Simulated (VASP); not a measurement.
An input for the unnamed code (written as the equivalent of a VASP run, and not itself run):

Unnamed-code input:
```yaml
crystal:
  lattice:
    - [-2.8237500, 2.8237500, 5.6621700]
    - [2.8237500, -2.8237500, 5.6621700]
    - [2.8237500, 2.8237500, -5.6621700]
  atoms:
    - { symbol: Zn, position: [0.7551200, 0.2523390, 0.5054560] }
    - { symbol: Zn, position: [0.0003670, -0.0004880, 0.0019380] }
    - { symbol: Sn, position: [0.2527510, 0.7524950, 0.5035600] }
    - { symbol: Sn, position: [0.4997810, 0.4979680, -0.0035440] }
    - { symbol: P, position: [0.3763030, 0.3514370, 0.4792820] }
    - { symbol: P, position: [0.6399690, 0.1253800, 0.0117110] }
    - { symbol: P, position: [0.8777960, 0.8960840, 0.5236440] }
    - { symbol: P, position: [0.0979130, 0.6247850, 0.9779540] }
kpoints:
  mp_grid: { grid: [3, 3, 4] }
hamiltonian:
  xc: pbe
  pseudopotentials: { kind: paw }
scf:
  occupations: { method: gaussian, width: 0.01 }
  max_iter: 100
output: { forces: true, stress: true, eigenvalues: true }
```

Write the VASP files for the same calculation (PBE).

Several could match; the one computed here: 
File POSCAR:
```
ZnSnP2
1
   -2.8237500000     2.8237500000     5.6621700000
    2.8237500000    -2.8237500000     5.6621700000
    2.8237500000     2.8237500000    -5.6621700000
Zn Sn P
2 2 4
Direct
  0.7551200000   0.2523390000   0.5054560000
  0.0003670000  -0.0004880000   0.0019380000
  0.2527510000   0.7524950000   0.5035600000
  0.4997810000   0.4979680000  -0.0035440000
  0.3763030000   0.3514370000   0.4792820000
  0.6399690000   0.1253800000   0.0117110000
  0.8777960000   0.8960840000   0.5236440000
  0.0979130000   0.6247850000   0.9779540000
```

### KPOINTS
```
Automatic mesh
0
gamma
 3 3 4
0 0 0
```

**INCAR**
```
! general
SYSTEM   =  ZnSnP2
PREC     =  Accurate
ENCUT    =  300
LREAL    =  F
LASPH    =  T

! electronic loop
EDIFF    =  1E-6
NELM     =  100
ALGO     =  Normal
LMAXMIX  =  4

! smearing
ISMEAR   =  0
SIGMA    =  0.01

! functional
GGA      =  PE

! ions
ISIF     =  2

! output
LWAVE    =  F
LCHARG   =  F
```

POTCAR, in this order: Zn Sn_d P (PBE.64 set). Program: vasp_std.

The two are equivalent in intent, not identical: each code has its own PAW files, so the cut-off isn't converted (ENCUT is set for VASP's; basis.ecutwfc is left out, and the unnamed code then takes the one that its files recommend); the unnamed code stops its SCF on the density residual and VASP on the energy change (EDIFF).

The structure comes from a computed database's ZnSnP2 entry; how it stands against other phases isn't given here. The cell was not relaxed at this level, atoms are displaced from their ideal sites.
